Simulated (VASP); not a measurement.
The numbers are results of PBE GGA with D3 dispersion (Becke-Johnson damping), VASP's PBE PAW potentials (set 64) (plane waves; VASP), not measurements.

The input files of a VASP run:

**INCAR**
```
! general
SYSTEM  = H2O
PREC    = Normal
ENCUT   = 450
LREAL   = Auto
LASPH   = .TRUE.
SYMPREC = 1E-4

! electronic loop
EDIFF   = 1E-5
NELM    = 100
NELMIN  = 4
ALGO    = Normal

! smearing
ISMEAR  = 0
SIGMA   = 0.05

! functional
GGA     = PE
IVDW    = 12

! ions
IBRION  = 2
NSW     = 70
ISIF    = 2
EDIFFG  = -0.03

! output
LWAVE   = .TRUE.
LCHARG  = .FALSE.
```

POSCAR:
```
H2O
1.0
 12.0000000000   0.0000000000   0.0000000000
  0.0000000000  12.5000000000   0.0000000000
  0.0000000000   0.0000000000  13.0000000000
O H
1 2
Cartesian
  6.0000000000   6.2500000000   6.7981550000
  6.0000000000   7.0132375000   6.2018450000
  6.0000000000   5.4867625000   6.2018450000
```

### KPOINTS
```
Automatic mesh
0
Gamma
1 1 1
0 0 0
```

POTCAR, in this order: O H (PBE.64 set). Program: vasp_gam.

Output

OSZICAR:
```
       N       E                     dE             d eps       ncg     rms          rms(c)
DAV:   1     0.782559888842E+02    0.78256E+02   -0.15994E+03    24   0.402E+02
DAV:   2     0.213577833084E+02   -0.56898E+02   -0.56898E+02    32   0.626E+01
DAV:   3    -0.127812264269E+02   -0.34139E+02   -0.34139E+02    24   0.871E+01
DAV:   4    -0.162539674817E+02   -0.34727E+01   -0.34727E+01    16   0.284E+01
DAV:   5    -0.162894301170E+02   -0.35463E-01   -0.35463E-01    24   0.351E+00    0.799E+00
DAV:   6    -0.143952708414E+02    0.18942E+01   -0.96743E+00    24   0.221E+01    0.327E+00
DAV:   7    -0.142921226211E+02    0.10315E+00   -0.42898E-02    24   0.175E+00    0.202E+00
DAV:   8    -0.142112010969E+02    0.80922E-01   -0.74045E-02    24   0.249E+00    0.197E-01
DAV:   9    -0.142149502098E+02   -0.37491E-02   -0.25435E-03    24   0.356E-01    0.965E-02
DAV:  10    -0.142185076238E+02   -0.35574E-02   -0.26130E-03    24   0.407E-01    0.539E-02
DAV:  11    -0.142261998806E+02   -0.76923E-02   -0.38559E-03    16   0.325E-01    0.464E-02
DAV:  12    -0.142277588647E+02   -0.15590E-02   -0.57023E-04    24   0.159E-01    0.183E-02
DAV:  13    -0.142300691810E+02   -0.23103E-02   -0.41741E-04    16   0.112E-01    0.189E-02
DAV:  14    -0.142301882805E+02   -0.11910E-03   -0.41057E-05    32   0.419E-02    0.582E-03
DAV:  15    -0.142306072712E+02   -0.41899E-03   -0.34229E-05    32   0.294E-02    0.424E-03
DAV:  16    -0.142306807424E+02   -0.73471E-04   -0.65628E-06    16   0.159E-02    0.258E-03
DAV:  17    -0.142307747232E+02   -0.93981E-04   -0.39652E-06    16   0.113E-02    0.658E-04
DAV:  18    -0.142307997927E+02   -0.25070E-04   -0.55455E-07    24   0.404E-03    0.664E-04
DAV:  19    -0.142308125744E+02   -0.12782E-04   -0.33108E-07    32   0.317E-03    0.375E-04
DAV:  20    -0.142308150138E+02   -0.24394E-05   -0.23080E-08    32   0.943E-04
   1 F= -.14240628E+02 E0= -.14240628E+02  d E =-.142406E+02
       N       E                     dE             d eps       ncg     rms          rms(c)
DAV:   1    -0.142276728038E+02    0.31398E-02   -0.49902E-01    16   0.723E+00    0.291E-01
DAV:   2    -0.142267583732E+02    0.91443E-03   -0.15162E-02    24   0.106E+00    0.103E-01
DAV:   3    -0.142266482210E+02    0.11015E-03   -0.21867E-04    24   0.153E-01    0.539E-02
DAV:   4    -0.142266853854E+02   -0.37164E-04   -0.16694E-04    24   0.138E-01    0.759E-03
DAV:   5    -0.142266929485E+02   -0.75631E-05   -0.16283E-05    16   0.354E-02
   2 F= -.14236506E+02 E0= -.14236506E+02  d E =0.412135E-02
       N       E                     dE             d eps       ncg     rms          rms(c)
DAV:   1    -0.142319791978E+02   -0.52938E-02   -0.26839E-01    16   0.530E+00    0.209E-01
DAV:   2    -0.142314852115E+02    0.49399E-03   -0.75463E-03    24   0.757E-01    0.756E-02
DAV:   3    -0.142314332429E+02    0.51969E-04   -0.14642E-04    16   0.120E-01    0.377E-02
DAV:   4    -0.142314567298E+02   -0.23487E-04   -0.70081E-05    24   0.892E-02    0.620E-03
DAV:   5    -0.142314610968E+02   -0.43669E-05   -0.67531E-06    24   0.233E-02
   3 F= -.14241274E+02 E0= -.14241274E+02  d E =-.646210E-03
       N       E                     dE             d eps       ncg     rms          rms(c)
DAV:   1    -0.142316469534E+02   -0.19022E-03   -0.17069E-02    16   0.142E+00    0.299E-02
DAV:   2    -0.142316521069E+02   -0.51535E-05   -0.20336E-04    24   0.138E-01    0.153E-02
DAV:   3    -0.142316515177E+02    0.58924E-06   -0.58888E-06    24   0.181E-02    0.869E-03
DAV:   4    -0.142316543356E+02   -0.28179E-05   -0.24956E-06    24   0.157E-02
   4 F= -.14241467E+02 E0= -.14241467E+02  d E =-.192804E-03
```

File OUTCAR:
```
------------------------ aborting loop because EDIFF is reached ----------------------------------------
 Edisp (eV)   -0.00981
  FORCE on cell =-STRESS in cart. coord.  units (eV):
  Direction    XX          YY          ZZ          XY          YZ          ZX
  --------------------------------------------------------------------------------------
  Total      -0.27007    -0.18312    -0.24494     0.00000     0.00000     0.00000
  in kB      -0.22190    -0.15046    -0.20125     0.00000     0.00000     0.00000
  external pressure =       -0.19 kB  Pullay stress =        0.00 kB
  volume of cell :     1950.00
      direct lattice vectors                 reciprocal lattice vectors
    12.000000000  0.000000000  0.000000000     0.083333333  0.000000000  0.000000000
     0.000000000 12.500000000  0.000000000     0.000000000  0.080000000  0.000000000
     0.000000000  0.000000000 13.000000000     0.000000000  0.000000000  0.076923077
 POSITION                                       TOTAL-FORCE (eV/Angst)
 -----------------------------------------------------------------------------------
      6.00000      6.25000      6.79833         0.000000      0.000000     -0.018338
      6.00000      7.01756      6.20176         0.000000      0.012079      0.009169
      6.00000      5.48244      6.20176         0.000000     -0.012079      0.009169
 -----------------------------------------------------------------------------------
    total drift:                                0.000000     -0.000000      0.000230
  FREE ENERGIE OF THE ION-ELECTRON SYSTEM (eV)
  ---------------------------------------------------
  free  energy   TOTEN  =       -14.2414667523 eV

  energy  without entropy=      -14.2414667523  energy(sigma->0) =      -14.24146675

 reached required accuracy - stopping structural energy minimisation
```
(Selected blocks of OUTCAR.)

### CONTCAR
```
H2O
   1.00000000000000
    12.0000000000000000    0.0000000000000000    0.0000000000000000
     0.0000000000000000   12.5000000000000000    0.0000000000000000
     0.0000000000000000    0.0000000000000000   13.0000000000000000
  O               H
     1     2
Direct
     0.5000000000000000    0.5000000000000000    0.5229481329072740
     0.5000000000000000    0.5614045272181134    0.4770584335463646
     0.5000000000000000    0.4385954727818867    0.4770584335463646
```

The cell is a molecule in a box. The box is held fixed (ISIF = 2) and only the atoms relax, so the printed stress plays no part in the result.
